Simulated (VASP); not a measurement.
Here is a VASP 6.6.1 calculation.

Contents of INCAR:

```
SYSTEM = Li2MnP2
  ALGO = Fast
  EDIFF = 1E-6
  ENCUT = 520
  GGA = PS
  ISIF = 2
  ISMEAR = -1
  ISPIN = 2
  LASPH = .True.
  LCHARG = .True.
  LDAU = .True.
  LDAUJ = 0 0 0
  LDAUL = 2 -1 -1
  LDAUPRINT = 1
  LDAUTYPE = 2
  LDAUU = 8 0 0
  LELF = .True.
  LMAXMIX = 4
  LORBIT = 11
  LREAL = .False.
  LVHAR = .True.
  LWAVE = .False.
  MAGMOM = -4 0.5 0.3 0 0
  NBANDS = 26
  NELM = 150
  PREC = Accurate
  SIGMA = 0.1
```

File KPOINTS:

```
Automatic mesh
0
Gamma
  4 5 3
  0 0.5 0.5
```

POSCAR

```
Li2MnP2
1.0
    4.1924150000     -0.0436130000     -0.1290400000
   -0.0436130000      4.0132930000     -0.1599910000
   -0.1859890000     -0.2305990000      5.8708820000
Mn P Li
1 2 2
Direct
    0.5121610000      0.4693650000      0.0395040000
    0.9597480000      0.4615260000      0.7670510000
    0.4931320000      0.0016790000      0.2516530000
    0.0142540000      0.9352360000      0.5099100000
    0.4807670000      0.5074210000      0.4781340000
```

Potentials or basis: VASP PAW PBE potentials, release 64 (Mn_pv, P, Li_sv).

Run with:

```console
$ cat potpaw_PBE.64/Mn_pv/POTCAR potpaw_PBE.64/P/POTCAR potpaw_PBE.64/Li_sv/POTCAR > POTCAR
$ mpirun -np 1 vasp_std > vasp.out
```

**Question.** What does it give for the net moment?

**Answer.** -3.44 μB per cell.

**Question.** Predict the site moments.

**Answer.** Mn -4.56; P +0.35, +0.29; Li +0.01, +0.00 μB.

Forces on the atoms (eV/Å):
```
Mn  -0.106  0.284 -1.880
P    0.417  0.150  0.190
P   -0.146 -0.700  0.881
Li  -0.096  0.258 -0.150
Li  -0.070  0.007  0.958
```

Caveat: the k mesh is coarse (spacing up to 0.38 Å⁻¹), so the values aren't converged; the PAW data sets were made with another functional, which shifts forces and pressure a little; the U is typed as a test and isn't derived for this compound. The state reached can hang on the start; a lower one may exist.

Timing: the PBEsol+U single point behind this (5 atoms in its input) took 5.6 min of wall time on one MPI rank of Intel Xeon Platinum 8488C (Sapphire Rapids). The host was shared, so the time is rough.
